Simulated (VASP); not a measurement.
VASP runs on HfGa5Co (space group P4/mmm) share one base input (PBEsol GGA, plane waves, VASP's PBE PAW potentials (set 64)) and change the settings named in each case.

### INCAR
```
! general
SYSTEM =HfGa5Co
PREC   =Accurate
ENCUT  =300
LREAL  =.False.
LASPH  =.True.

! electronic loop
EDIFF  =1E-6
NELM   =100
ALGO   =Normal
LMAXMIX=6

! smearing
ISMEAR =0
SIGMA  =0.136

! functional
GGA    =PS

! ions
ISIF   =2

! output
LWAVE  =.False.
LCHARG =.False.
```

POSCAR:
```
HfGa5Co
6.523980
  0.6278636660   0.0000000000   0.0000000000
  0.0000000000   0.6278636660   0.0000000000
  0.0000000000   0.0000000000   1.0000000000
Hf Ga Co
1 5 1
Cartesian
  0.0000000000   0.0000000000   0.0000000000
  0.0000000000   0.3139318330   0.3035200000
  0.0000000000   0.3139318330   0.6964800000
  0.3139318330   0.0000000000   0.3035200000
  0.3139318330   0.0000000000   0.6964800000
  0.3139318330   0.3139318330   0.0000000000
  0.0000000000   0.0000000000   0.5000000000
```

**KPOINTS**
```
Automatic mesh
0
gamma
5 5 4
```

POTCAR, in this order: Hf_pv Ga_d Co (PBE.64 set). Program: vasp_std.

```tsv
change	E(σ→0) (eV/atom)	pressure (GPa)	largest force (eV/Å)	−TS (eV)
base run	-5.4019	-1.41	0.043	-0.0335
GGA removed, POTCAR Hf_pv Ga_d Co (LDA.64 set)	-5.6870	-5.07	0.010	-0.0351
GGA_COMPAT = .FALSE., LNONCOLLINEAR = .TRUE., LSORBIT = .TRUE., MAGMOM = 0.0 0.0 0.0 0.0 0.0 0.0 0.0 0.0 0.0 0.0 0.0 0.0 0.0 0.0 0.0 0.0 0.0 0.0 0.0 0.0 0.0, program vasp_ncl	…	…	…	…
KPOINTS 2×2×1 Γ-centred mesh	-5.2626	2.04	0.307	-0.0401
```

Q: What belongs in the gaps?

A: 
- GGA_COMPAT = .FALSE., LNONCOLLINEAR = .TRUE., LSORBIT = .TRUE., MAGMOM = 0.0 0.0 0.0 0.0 0.0 0.0 0.0 0.0 0.0 0.0 0.0 0.0 0.0 0.0 0.0 0.0 0.0 0.0 0.0 0.0 0.0, program vasp_ncl, E(σ→0) (eV/atom): -5.5045
- GGA_COMPAT = .FALSE., LNONCOLLINEAR = .TRUE., LSORBIT = .TRUE., MAGMOM = 0.0 0.0 0.0 0.0 0.0 0.0 0.0 0.0 0.0 0.0 0.0 0.0 0.0 0.0 0.0 0.0 0.0 0.0 0.0 0.0 0.0, program vasp_ncl, pressure (GPa): -1.51
- GGA_COMPAT = .FALSE., LNONCOLLINEAR = .TRUE., LSORBIT = .TRUE., MAGMOM = 0.0 0.0 0.0 0.0 0.0 0.0 0.0 0.0 0.0 0.0 0.0 0.0 0.0 0.0 0.0 0.0 0.0 0.0 0.0 0.0 0.0, program vasp_ncl, largest force (eV/Å): 0.046
- GGA_COMPAT = .FALSE., LNONCOLLINEAR = .TRUE., LSORBIT = .TRUE., MAGMOM = 0.0 0.0 0.0 0.0 0.0 0.0 0.0 0.0 0.0 0.0 0.0 0.0 0.0 0.0 0.0 0.0 0.0 0.0 0.0 0.0 0.0, program vasp_ncl, −TS (eV): -0.0334

Energies of different potentials or functionals have different zeros.  Unless said otherwise, spin-orbit coupling is left out, though it shifts the bands of the heavy elements here.

The structure comes from a computed database's HfGa5Co entry (P4/mmm); how it stands against other phases isn't given here. The cell was not relaxed at this level. The run is not spin-polarised, so no magnetic state was tried.
